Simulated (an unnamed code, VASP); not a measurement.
# Cross-check of PtSe2 between VASP and the unnamed code, part 2 of 2

One calculation is typed for both programs; each brings its own data sets. How far apart do they land? The cell is taken from a series of runs on this material, whose earlier steps may have relaxed, scaled, displaced or heated it; both programs get it as it stands.

VASP 6.6.1 and the unnamed code.

So far: The structure; the unnamed code: zone-centre phonons, PBE.

### 3. VASP: zone-centre phonons, PBE

Level of this step: PBE; plane waves and PAW (Pt, Se) (VASP).

The same cell, functional, mesh and smearing now go to VASP, with its own data sets.

Lines of VASP's logs that name or quote its potential files are left out.

INCAR

```
SYSTEM = PtSe2
PREC = Accurate
ENCUT = 500
EDIFF = 1E-08
NELM = 120
ISMEAR = 1
SIGMA = 0.2
LREAL = .FALSE.
ALGO = Normal
GGA = PE
NBANDS = 17
LASPH = .TRUE.
LORBIT = 11
LWAVE = .FALSE.
LCHARG = .FALSE.
ISIF = 2
IBRION = 8
GGA_COMPAT = .FALSE.
NELMDL = -8
KPAR = 2
```

POSCAR

```
PtSe2
1.0
    3.6403644546      0.0000000000      0.0000000000
   -1.8201822273      3.1526480967      0.0000000000
    0.0000000000      0.0000000000     30.4600000000
Pt Se
1 2
Direct
    0.3333333333      0.6666666667      0.3282994091
    0.6666666666      0.3333333334      0.3765500768
    0.6666666666      0.3333333334      0.2800487414
```

KPOINTS

```
Automatic mesh
0
Gamma
18 18 1
0 0 0
```

Potentials, in the order of the species: Pt and Se (PBE family, release 64).

Command:

```bash
$ mpirun -np 2 vasp_std
```

Numbers of over 12 decimals in the logs are rounded to 6 here.

The log of the run:

```text
[banner, memory and clock lines left out]
running    2 mpi-ranks, on    1 nodes
 distrk:  each k-point on    1 cores,    2 groups
 distr:  one band on    1 cores,    1 groups

 POSCAR found type information on POSCAR PtSe
 POSCAR found :  2 types and       3 ions
 LDA part: xc-table for (Slater+PW92), standard interpolation
 POSCAR, INCAR and KPOINTS ok, starting setup
 FFT: planning ... GRIDC
 FFT: planning ... GRID_SOFT
 FFT: planning ... GRID
 WAVECAR not read
 entering main loop
       N       E                     dE             d eps       ncg     rms          rms(c)
DAV:   1     0.170641489302E+03    0.17064E+03   -0.66325E+03  1258   0.873E+02
DAV:   2     0.601112536359E+01   -0.16463E+03   -0.15708E+03  2089   0.155E+02
DAV:   3    -0.131369591050E+02   -0.19148E+02   -0.18933E+02  1560   0.673E+01
DAV:   4    -0.134994205121E+02   -0.36246E+00   -0.36039E+00  1634   0.108E+01
DAV:   5    -0.135052446883E+02   -0.58242E-02   -0.58219E-02  1741   0.133E+00
DAV:   6    -0.135054004313E+02   -0.15574E-03   -0.15574E-03  1725   0.200E-01
DAV:   7    -0.135054064352E+02   -0.60039E-05   -0.60039E-05  1889   0.328E-02
DAV:   8    -0.135054065650E+02   -0.12982E-06   -0.12964E-06  1732   0.393E-03    0.125E+01
DAV:   9    -0.131634307956E+02    0.34198E+00   -0.46127E+00  1678   0.161E+01    0.830E+00
DAV:  10    -0.130574053543E+02    0.10603E+00   -0.19770E+00  1533   0.129E+01    0.353E+00
DAV:  11    -0.129329563713E+02    0.12445E+00   -0.36982E-01  1545   0.513E+00    0.392E-01
DAV:  12    -0.129328845678E+02    0.71804E-04   -0.26064E-02  1619   0.110E+00    0.207E-01
DAV:  13    -0.129328116565E+02    0.72911E-04   -0.92335E-04  1650   0.213E-01    0.116E-01
DAV:  14    -0.129327787406E+02    0.32916E-04   -0.10724E-04  1647   0.681E-02    0.431E-02
[...]
DAV:  23    -0.129328670839E+02   -0.17018E-05   -0.43740E-08  1272   0.600E-04    0.400E-04
DAV:  24    -0.129328675316E+02   -0.44767E-06   -0.11085E-08  1269   0.337E-04    0.116E-04
DAV:  25    -0.129328677959E+02   -0.26427E-06   -0.30267E-09  1306   0.227E-04    0.754E-05
DAV:  26    -0.129328679386E+02   -0.14269E-06   -0.81340E-10  1306   0.162E-04    0.450E-05
DAV:  27    -0.129328680475E+02   -0.10897E-06    0.17502E-10  1289   0.614E-05    0.225E-05
DAV:  28    -0.129328680796E+02   -0.32057E-07    0.59555E-10  1293   0.678E-05    0.296E-05
DAV:  29    -0.129328681011E+02   -0.21554E-07    0.69478E-10  1107   0.480E-05    0.896E-06
DAV:  30    -0.129328681049E+02   -0.37799E-08    0.83460E-10  1111   0.126E-05
   1 F= -.12932868E+02 E0= -.12931918E+02  d E =-.285037E-02
 Linear response reoptimize wavefunctions to high precision
DAV:   1    -0.129328681072E+02   -0.22728E-08    0.84523E-10  1113   0.103E-05
DAV:   2    -0.129328681072E+02    0.37289E-10    0.85040E-10  1265   0.189E-06
 Linear response DOF=           4
 Linear response progress:
  Degree of freedom:   1/  4
       N       E                     dE             d eps       ncg     rms          rms(c)
RMM:   1    -0.257182972969E+00   -0.25718E+00   -0.27678E-01 10066   0.326E+00
RMM:   2    -0.251977300630E+00    0.52057E-02   -0.71191E-03  8646   0.485E-01    0.182E-01
RMM:   3    -0.252013929408E+00   -0.36629E-04   -0.37455E-04  8474   0.111E-01    0.111E-01
RMM:   4    -0.252636119675E+00   -0.62219E-03   -0.57567E-04  8950   0.126E-01    0.221E-02
RMM:   5    -0.252593962712E+00    0.42157E-04   -0.26393E-05  8917   0.343E-02    0.851E-03
RMM:   6    -0.252589661497E+00    0.43012E-05   -0.51162E-06  9236   0.116E-02    0.164E-03
RMM:   7    -0.252576855192E+00    0.12806E-04   -0.55508E-06  9506   0.534E-03    0.989E-04
RMM:   8    -0.252569219551E+00    0.76356E-05   -0.82463E-06  9370   0.157E-03    0.196E-04
RMM:   9    -0.252567885187E+00    0.13344E-05   -0.23491E-06 10091   0.424E-04    0.949E-05
RMM:  10    -0.252567024105E+00    0.86108E-06   -0.44966E-07  9671   0.186E-04    0.261E-05
RMM:  11    -0.252567300700E+00   -0.27659E-06   -0.21555E-07 10496   0.604E-05    0.168E-05
RMM:  12    -0.252567542515E+00   -0.24182E-06   -0.33542E-10  9862   0.288E-05    0.295E-06
RMM:  13    -0.252567606050E+00   -0.63535E-07   -0.81575E-09 10227   0.120E-05    0.180E-06
RMM:  14    -0.252567581933E+00    0.24117E-07   -0.45820E-09  9333   0.743E-06    0.431E-07
RMM:  15    -0.252567588679E+00   -0.67457E-08   -0.73512E-10  7305   0.578E-06    0.208E-07
 first order change of Fermi-energy   0.18302E-03
 force on displaced ion       1 direction 1 :  -4.033  -0.005   0.000
 Linear response progress:
  Degree of freedom:   2/  4
       N       E                     dE             d eps       ncg     rms          rms(c)
RMM:   1    -0.291701312434E+00   -0.29170E+00   -0.25916E-01  2368   0.321E+00
RMM:   2    -0.285663884714E+00    0.60374E-02   -0.73531E-03  1998   0.541E-01    0.241E-01
RMM:   3    -0.285881156716E+00   -0.21727E-03   -0.17334E-03  2247   0.173E-01    0.160E-01
RMM:   4    -0.285423287310E+00    0.45787E-03   -0.80342E-04  2208   0.110E-01    0.110E-01
RMM:   5    -0.285798193585E+00   -0.37491E-03   -0.19575E-04  2185   0.776E-02    0.815E-03
RMM:   6    -0.285800143618E+00   -0.19500E-05   -0.47996E-06  2208   0.135E-02    0.442E-03
RMM:   7    -0.285795434292E+00    0.47093E-05   -0.20693E-06  2168   0.748E-03    0.111E-03
RMM:   8    -0.285791177432E+00    0.42569E-05   -0.22174E-07  2184   0.228E-03    0.670E-04
RMM:   9    -0.285787872289E+00    0.33051E-05   -0.13203E-07  2238   0.105E-03    0.166E-04
RMM:  10    -0.285788830109E+00   -0.95782E-06    0.31842E-08  2241   0.270E-04    0.123E-04
RMM:  11    -0.285789811350E+00   -0.98124E-06    0.19027E-07  2235   0.466E-04    0.548E-05
RMM:  12    -0.285789427953E+00    0.38340E-06    0.64760E-07  2316   0.107E-04    0.320E-05
RMM:  13    -0.285789123551E+00    0.30440E-06   -0.11257E-07  2320   0.156E-04    0.170E-05
RMM:  14    -0.285789120654E+00    0.28968E-08   -0.15643E-07  2343   0.546E-05    0.128E-05
RMM:  15    -0.285789155729E+00   -0.35074E-07    0.11724E-07  2324   0.447E-05    0.380E-06
RMM:  16    -0.285789164522E+00   -0.87930E-08   -0.78654E-08  2316   0.251E-05    0.315E-06
 first order change of Fermi-energy   0.14177E-03
 force on displaced ion       1 direction 3 :   0.000  -0.000  -5.124
 Linear response progress:
  Degree of freedom:   3/  4
       N       E                     dE             d eps       ncg     rms          rms(c)
RMM:   1    -0.743439800276E-01   -0.74344E-01    0.51929E-02 13510   0.149E+00
RMM:   2    -0.735312458723E-01    0.81273E-03   -0.22183E-03  8640   0.237E-01    0.935E-02
RMM:   3    -0.734773728699E-01    0.53873E-04   -0.11007E-04  9124   0.535E-02    0.537E-02
RMM:   4    -0.734856738247E-01   -0.83010E-05   -0.31715E-05  9559   0.344E-02    0.793E-03
RMM:   5    -0.734962585766E-01   -0.10585E-04    0.50433E-09  9899   0.740E-03    0.179E-03
RMM:   6    -0.734963168210E-01   -0.58244E-07    0.31914E-07 10165   0.216E-03    0.634E-04
RMM:   7    -0.734961085446E-01    0.20828E-06    0.59337E-07 10064   0.630E-04    0.419E-04
RMM:   8    -0.734957885334E-01    0.32001E-06    0.44594E-07  9895   0.410E-04    0.822E-05
RMM:   9    -0.734958553920E-01   -0.66859E-07    0.10060E-07 10205   0.122E-04    0.358E-05
RMM:  10    -0.734959111114E-01   -0.55719E-07    0.25987E-08 10061   0.491E-05    0.169E-05
RMM:  11    -0.734959484621E-01   -0.37351E-07   -0.34508E-09  9912   0.295E-05    0.488E-06
RMM:  12    -0.734959566765E-01   -0.82143E-08   -0.45578E-09 10239   0.130E-05    0.206E-06
 first order change of Fermi-energy  -0.58814E-04
 force on displaced ion       2 direction 1 :  -2.570  -0.002  -0.000
 Linear response progress:
  Degree of freedom:   4/  4
       N       E                     dE             d eps       ncg     rms          rms(c)
RMM:   1    -0.116578443310E+00   -0.11658E+00    0.52295E-02  2773   0.145E+00
RMM:   2    -0.115752183922E+00    0.82626E-03   -0.20641E-03  2033   0.249E-01    0.217E-01
RMM:   3    -0.115572016313E+00    0.18017E-03   -0.44533E-04  2220   0.947E-02    0.125E-01
RMM:   4    -0.115581407509E+00   -0.93912E-05   -0.65512E-04  2303   0.986E-02    0.101E-01
RMM:   5    -0.115323199948E+00    0.25821E-03   -0.14591E-04  2240   0.501E-02    0.107E-02
RMM:   6    -0.115329033023E+00   -0.58331E-05   -0.56514E-06  2238   0.118E-02    0.557E-03
RMM:   7    -0.115335152479E+00   -0.61195E-05   -0.16581E-06  2198   0.755E-03    0.181E-03
RMM:   8    -0.115334351209E+00    0.80127E-06   -0.17580E-07  2226   0.152E-03    0.564E-04
RMM:   9    -0.115333438184E+00    0.91302E-06   -0.40563E-08  2261   0.652E-04    0.153E-04
RMM:  10    -0.115333743971E+00   -0.30579E-06    0.31276E-09  2270   0.237E-04    0.751E-05
RMM:  11    -0.115334343464E+00   -0.59949E-06    0.11653E-07  2270   0.210E-04    0.407E-05
RMM:  12    -0.115334760415E+00   -0.41695E-06    0.49349E-07  2301   0.174E-04    0.230E-05
RMM:  13    -0.115335031958E+00   -0.27154E-06    0.19159E-07  2353   0.106E-04    0.159E-05
RMM:  14    -0.115335119951E+00   -0.87993E-07   -0.98379E-08  2340   0.601E-05    0.749E-06
RMM:  15    -0.115335155144E+00   -0.35193E-07    0.46514E-08  2360   0.285E-05    0.603E-06
RMM:  16    -0.115335178508E+00   -0.23364E-07    0.53029E-08  2301   0.254E-05    0.349E-06
RMM:  17    -0.115335182701E+00   -0.41933E-08   -0.22199E-08  2200   0.157E-05    0.136E-06
 first order change of Fermi-energy  -0.88022E+00
 force on displaced ion       2 direction 3 :  -0.000  -0.000  -6.588
 Linear response finished
```

OUTCAR, selected parts (step 3):

```text
ion  position               nearest neighbor table
   1  0.333  0.667  0.328-   3 2.56   2 2.56   3 2.56   2 2.56   3 2.56   2 2.56
   2  0.667  0.333  0.377-   1 2.56   1 2.56   1 2.56
   3  0.667  0.333  0.280-   1 2.56   1 2.56   1 2.56

  LATTYP: Found a hexagonal cell.
 ALAT       =     3.6403644546
 C/A-ratio  =     8.3672940937

 Subroutine GETGRP returns: Found 12 space group operations
 (whereof  6 operations were pure point group operations)

The static configuration has the point symmetry C_3v.
 The point group associated with its full space group is D_3h.

 Found     37 irreducible k-points:

   k-points           NKPTS =     37   k-points in BZ     NKDIM =     37   number of bands    NBANDS=     17

   dimension x,y,z NGX =    28 NGY =   28 NGZ =  224
   dimension x,y,z NGXF=    56 NGYF=   56 NGZF=  448

   ENCUT  =  500.0 eV  36.75 Ry    6.06 a.u.   6.64  6.64 55.54*2*pi/ulx,y,z

   NELECT =      22.0000    total number of electrons

 k-points in reciprocal lattice and weights: Automatic mesh
   0.00000000  0.00000000  0.00000000       0.003
   0.05555556  0.00000000  0.00000000       0.019
   0.11111111  0.00000000  0.00000000       0.019
   0.16666667  0.00000000  0.00000000       0.019
   0.22222222  0.00000000  0.00000000       0.019
   0.27777778  0.00000000  0.00000000       0.019
   0.33333333  0.00000000  0.00000000       0.019
   0.38888889  0.00000000  0.00000000       0.019
   0.44444444  0.00000000  0.00000000       0.019
[...]
0.33333333  0.27777778  0.00000000       0.037
   0.33333333  0.33333333  0.00000000       0.006

 average (electrostatic) potential at core
       1 -77.3380       2 -62.0990       3 -62.0990

  Total       -0.0135279     -0.0135279     -0.0163203      0.0000000     -0.0000000      0.0000000
  in kB       -0.0620000     -0.0620000     -0.0747977      0.0000000     -0.0000000      0.0000000
  external PRESSURE =      -0.0662659 kB  Pullay stress =       0.0000000 kB

  energy-cutoff  :      500.00
  volume of cell :      349.58
      direct lattice vectors                 reciprocal lattice vectors
     3.640364455  0.000000000  0.000000000     0.274697771  0.158596832  0.000000000
    -1.820182227  3.152648097  0.000000000     0.000000000  0.317193664  0.000000000
     0.000000000  0.000000000 30.460000000     0.000000000  0.000000000  0.032829941

 POSITION                                       TOTAL-FORCE (eV/Angst)
 -----------------------------------------------------------------------------------
     -0.00000      2.10177     10.00000         0.000000      0.000000     -0.000000
      1.82018      1.05088     11.46972        -0.000000     -0.000000     -0.001060
      1.82018      1.05088      8.53028         0.000000     -0.000000      0.001060
 -----------------------------------------------------------------------------------
    total drift:                                0.000000     -0.000000     -0.000001

 Eigenvectors and eigenvalues of the dynamical matrix
 ----------------------------------------------------

   1 f  =    5.731067 THz    36.009353 2PiTHz  191.167803 cm-1    23.701776 meV
             X         Y         Z           dx          dy          dz
     -0.000000  2.101765 10.000000    -0.000000    0.000000   -0.000000
      1.820182  1.050883 11.469715    -0.000000    0.000000   -0.707107
      1.820182  1.050883  8.530285     0.000000   -0.000000    0.707107

   2 f  =    3.789184 THz    23.808143 2PiTHz  126.393561 cm-1    15.670797 meV
             X         Y         Z           dx          dy          dz
     -0.000000  2.101765 10.000000    -0.000000    0.000000    0.668677
      1.820182  1.050883 11.469715    -0.000000    0.000000   -0.525771
      1.820182  1.050883  8.530285     0.000000   -0.000000   -0.525771

   3 f  =    3.361404 THz    21.120324 2PiTHz  112.124367 cm-1    13.901643 meV
             X         Y         Z           dx          dy          dz
     -0.000000  2.101765 10.000000    -0.668682   -0.000006    0.000000
      1.820182  1.050883 11.469715     0.525768    0.000005    0.000000
      1.820182  1.050883  8.530285     0.525768    0.000005    0.000000

   4 f  =    3.361404 THz    21.120324 2PiTHz  112.124367 cm-1    13.901643 meV
             X         Y         Z           dx          dy          dz
     -0.000000  2.101765 10.000000    -0.000006    0.668682   -0.000000
      1.820182  1.050883 11.469715     0.000005   -0.525768    0.000000
      1.820182  1.050883  8.530285     0.000005   -0.525768    0.000000

   5 f  =    3.108215 THz    19.529491 2PiTHz  103.678896 cm-1    12.854539 meV
             X         Y         Z           dx          dy          dz
     -0.000000  2.101765 10.000000     0.000000    0.000000    0.000000
      1.820182  1.050883 11.469715    -0.707107   -0.000017    0.000000
      1.820182  1.050883  8.530285     0.707107    0.000017    0.000000

   6 f  =    3.108215 THz    19.529491 2PiTHz  103.678896 cm-1    12.854539 meV
             X         Y         Z           dx          dy          dz
     -0.000000  2.101765 10.000000    -0.000000    0.000000   -0.000000
      1.820182  1.050883 11.469715    -0.000017    0.707107    0.000000
      1.820182  1.050883  8.530285     0.000017   -0.707107    0.000000

   7 f/i=    0.000779 THz     0.004893 2PiTHz    0.025979 cm-1     0.003221 meV
             X         Y         Z           dx          dy          dz
     -0.000000  2.101765 10.000000    -0.137714   -0.730685    0.000000
      1.820182  1.050883 11.469715    -0.087573   -0.464649    0.000000
      1.820182  1.050883  8.530285    -0.087573   -0.464649    0.000000

   8 f/i=    0.000779 THz     0.004893 2PiTHz    0.025979 cm-1     0.003221 meV
             X         Y         Z           dx          dy          dz
     -0.000000  2.101765 10.000000    -0.730685    0.137714   -0.000000
      1.820182  1.050883 11.469715    -0.464649    0.087573   -0.000000
      1.820182  1.050883  8.530285    -0.464649    0.087573   -0.000000

   9 f/i=    0.000900 THz     0.005655 2PiTHz    0.030020 cm-1     0.003722 meV
             X         Y         Z           dx          dy          dz
     -0.000000  2.101765 10.000000     0.000000   -0.000000   -0.743553
      1.820182  1.050883 11.469715     0.000000   -0.000000   -0.472826
      1.820182  1.050883  8.530285     0.000000   -0.000000   -0.472826

 ELASTIC MODULI CONTR FROM IONIC RELAXATION (kBar)
 Direction    XX          YY          ZZ          XY          YZ          ZX
 --------------------------------------------------------------------------------
 XX        -162.4582    -76.5873   -158.4215     -0.0000      0.0000     -0.0000
 YY         -76.5873   -162.4582   -158.4215      0.0000      0.0000     -0.0000
 ZZ        -158.4215   -158.4215   -209.9800     -0.0000      0.0000     -0.0000
 XY          -0.0000      0.0000     -0.0000    -42.9354     -0.0000      0.0000
 YZ          -0.0000      0.0000      0.0000     -0.0000    -58.5718     -0.0000
 ZX          -0.0000     -0.0000     -0.0000     -0.0000     -0.0000    -58.9782
 --------------------------------------------------------------------------------
```

### 4. Comparison

Known differences besides the potentials themselves: the unnamed code cuts the interaction across the vacuum, VASP repeats the sheet without a dipole correction; the data sets hold 50 valence electrons in the unnamed code (on its default PAW (the set named soft_2) files) and 22 in VASP; the cutoff is 420 eV in the unnamed code and 500 eV in VASP. Total energies have different zeros and are not compared.

Compared:

```
                  quantity  unnamed  VASP  difference
optical mode 1 to 2 (cm⁻¹)   101.9  103.7     -1.73 %
optical mode 3 to 4 (cm⁻¹)   111.0  112.1     -1.02 %
     optical mode 5 (cm⁻¹)   124.4  126.4     -1.56 %
     optical mode 6 (cm⁻¹)   190.6  191.2     -0.28 %
```

Modes are paired by rising frequency, not by their patterns, so a pair may set unlike modes beside each other; they are those without the splitting of longitudinal modes. Where the cell holds vacuum, a pressure given here is an average over it and none of the material.

### 5. Outcome

```yaml
r_m_s_difference_of_the_optical_zone_centre_modes_each_program_s_sorted_by_frequency_zone_centre_phonons_pbe: 1.5 cm⁻¹
difference_in_optical_mode_1_to_2_zone_centre_phonons_pbe: -1.7 %
```

What this shows: The r.m.s. difference of the optical zone-centre modes, each program's sorted by frequency is 1.5 cm⁻¹ (zone-centre phonons, PBE). The data sets hold unlike numbers of valence electrons (50 in the unnamed code and 22 in VASP), so part of the differences may come from the potentials. Among the rows given in per cent, the largest difference of the zone-centre phonons, PBE pair is in optical mode 1 to 2, -1.7 %. Such differences can come from data sets, numerical settings and the points named under the comparisons, not from the functional's error against experiment.

[Lines on the potential files, build, host, timing and source positions are cut from VASP's logs without a mark.]

[Logs are printed without paths, hosts, clocks, repeated set-up lines and the standing remarks that a program may print on its own settings, such as how far it seeks lower states.]

[Hosts, paths, dates, database ids (printed as entryN), source tags and the programs' standing remarks are cut or masked in the printed files.]

[VASP runs that did not converge can be left out without a line of their own.]
